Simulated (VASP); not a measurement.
Level of theory: PBE GGA, VASP's PBE PAW potentials (set 64) (plane waves; VASP).

VASP ran on this input.

### POSCAR
```
B2Au
1
   -3.4398360000     3.4398360000     2.7678150000
    3.4398360000    -3.4398360000     2.7678150000
    3.4398360000     3.4398360000    -2.7678150000
B Au
4 2
Direct
  0.1556980000   0.6573760000   0.8093470000
  0.3490950000   0.1580920000   0.4997020000
  0.6610260000   0.8351010000   0.5014730000
  0.8503760000   0.3394720000   0.1872930000
  0.7387070000   0.7514850000  -0.0087500000
  0.2450980000   0.2584750000   0.0109360000
```

### INCAR
```
! general
SYSTEM   =  B2Au
PREC     =  Accurate
ENCUT    =  400
LREAL    =  .False.
LASPH    =  .True.

! electronic loop
EDIFF    =  1E-6
NELM     =  100
ALGO     =  Normal
LMAXMIX  =  6

! smearing
ISMEAR   =  -1
SIGMA    =  0.1

! functional
GGA      =  PE

! ions
ISIF     =  2

! output
LWAVE    =  .False.
LCHARG   =  .False.
```

**KPOINTS**
```
Automatic
0
gamma
  5 5 5
```

POTCAR, in this order: B Au (PBE.64 set). Program: vasp_std.

What VASP printed:

File OSZICAR:
```
       N       E                     dE             d eps       ncg     rms          rms(c)
DAV:   1     0.110912484311E+03    0.11091E+03   -0.12708E+04  2646   0.113E+03
DAV:   2    -0.881265696308E+01   -0.11973E+03   -0.11327E+03  2990   0.197E+02
DAV:   3    -0.171991355325E+02   -0.83865E+01   -0.80773E+01  3956   0.402E+01
DAV:   4    -0.174192827867E+02   -0.22015E+00   -0.21798E+00  3561   0.727E+00
DAV:   5    -0.174277425312E+02   -0.84597E-02   -0.84532E-02  3913   0.132E+00    0.807E+00
DAV:   6    -0.165986005133E+02    0.82914E+00   -0.13132E+01  3227   0.268E+01    0.967E+00
DAV:   7    -0.162806955675E+02    0.31790E+00   -0.13888E+00  3213   0.986E+00    0.450E+00
DAV:   8    -0.162702099703E+02    0.10486E-01   -0.90761E-01  3578   0.567E+00    0.997E-01
DAV:   9    -0.162410221314E+02    0.29188E-01   -0.11055E-01  3324   0.264E+00    0.463E-01
DAV:  10    -0.162376201874E+02    0.34019E-02   -0.18999E-02  3800   0.747E-01    0.151E-01
DAV:  11    -0.162367759483E+02    0.84424E-03   -0.40524E-03  3645   0.418E-01    0.344E-02
DAV:  12    -0.162368049331E+02   -0.28985E-04   -0.52418E-04  3804   0.146E-01    0.262E-02
DAV:  13    -0.162367923747E+02    0.12558E-04   -0.36132E-05  3282   0.408E-02    0.147E-02
DAV:  14    -0.162367879863E+02    0.43884E-05   -0.18627E-05  3866   0.266E-02    0.168E-03
DAV:  15    -0.162367880628E+02   -0.76520E-07   -0.75671E-07  1847   0.564E-03
   1 F= -.16236788E+02 E0= -.16172259E+02  d E =-.129059E+00
```

**OUTCAR**
```
------------------------ aborting loop because EDIFF is reached ----------------------------------------
  FORCE on cell =-STRESS in cart. coord.  units (eV):
  Direction    XX          YY          ZZ          XY          YZ          ZX
  --------------------------------------------------------------------------------------
  Total      -14.1496650    -13.8411024     -9.4777289     -0.2014777      0.0441289     -0.0222370
  in kB     -173.0550255   -169.2812043   -115.9157210     -2.4641382      0.5397104     -0.2719656
  external PRESSURE =    -152.7506503 kB  Pullay stress =       0.0000000 kB
  volume of cell :      131.00
      direct lattice vectors                 reciprocal lattice vectors
    -3.439836000  3.439836000  2.767815000     0.000000000  0.145355767  0.180647912
     3.439836000 -3.439836000  2.767815000     0.145355767  0.000000000  0.180647912
     3.439836000  3.439836000 -2.767815000     0.145355767  0.145355767  0.000000000
 POSITION                                       TOTAL-FORCE (eV/Angst)
 -----------------------------------------------------------------------------------
      4.50971      1.05833      0.01032        -0.100609      0.069986      0.020687
      1.06187      2.37591      0.02072         0.055286     -0.055276      0.115838
      2.32377      1.12620      2.75302        -0.069514      0.064890     -0.109659
     -1.11317      2.40168      2.77489        -0.189227      0.191494      0.027143
      3.45369      3.36578      1.38098        -0.008194     -0.286199     -0.111046
      0.08363     -0.00840      1.36353         0.312257      0.015106      0.057037
 -----------------------------------------------------------------------------------
    total drift:                               -0.000026      0.000030     -0.000012
  FREE ENERGIE OF THE ION-ELECTRON SYSTEM (eV)
  ---------------------------------------------------
  free  energy   TOTEN  =       -16.2367880628 eV

  energy  without entropy=      -16.1077291627  energy(sigma->0) =      -16.17225861
```
(Selected blocks of OUTCAR.)

OUTCAR:
```
 val. band max:        1.6719079075   @ k =  -0.2000  -0.2000   0.2000

 cond. band min:       1.6975273971   @ k =   0.0000   0.2000   0.0000


 Fermi energy:         1.6835218895

 k-point     1 :       0.0000    0.0000    0.0000
  band No.  band energies     occupation
      1      -6.3852      2.00000
      2      -3.7564      2.00000
      3      -3.6943      2.00000
      4      -3.6158      2.00000
      5      -3.5526      2.00000
      6      -2.0091      2.00000
      7      -1.6620      2.00000
      8      -1.4019      2.00000
      9      -1.1529      2.00000
     10      -1.0936      2.00000
     11      -0.7864      2.00000
     12      -0.7413      2.00000
     13      -0.7134      2.00000
     14      -0.6450      2.00000
     15       0.6522      1.99993
     16       1.3313      1.94265
     17       1.5526      1.57464
     18       1.5977      1.40440
     19       1.6263      1.27846
     20       1.6700      1.06769
     21       2.1526      0.01819

 k-point     2 :       0.2000    0.0000    0.0000
  band No.  band energies     occupation
      1      -6.0832      2.00000
      2      -3.7343      2.00000
      3      -3.5953      2.00000
      4      -3.5210      2.00000
      5      -3.4316      2.00000
      6      -2.0880      2.00000
      7      -1.8197      2.00000
      8      -1.5860      2.00000
      9      -1.4918      2.00000
     10      -1.3655      2.00000
     11      -1.1177      2.00000
     12      -0.8747      2.00000
     13      -0.7815      2.00000
     14      -0.6862      2.00000
     15       0.2964      2.00000
     16       0.4514      1.99999
     17       1.4649      1.79804
     18       1.7514      0.67327
     19       1.8722      0.26334
     20       2.5196      0.00047
     21       2.8155      0.00002

 k-point     3 :       0.2000    0.0000   -0.2000
  band No.  band energies     occupation
      1      -6.0831      2.00000
      2      -3.7497      2.00000
      3      -3.5837      2.00000
...
```

At this cut-off the stress carries a Pulay error, which pulls relaxed volumes low. Unless said otherwise, spin-orbit coupling is left out, though it shifts the bands of the heavy elements here.

The structure was generated: B2Au was put into an ordered model structure, which need not be its known phase. The cell was not relaxed at this level, atoms are displaced from their ideal sites.
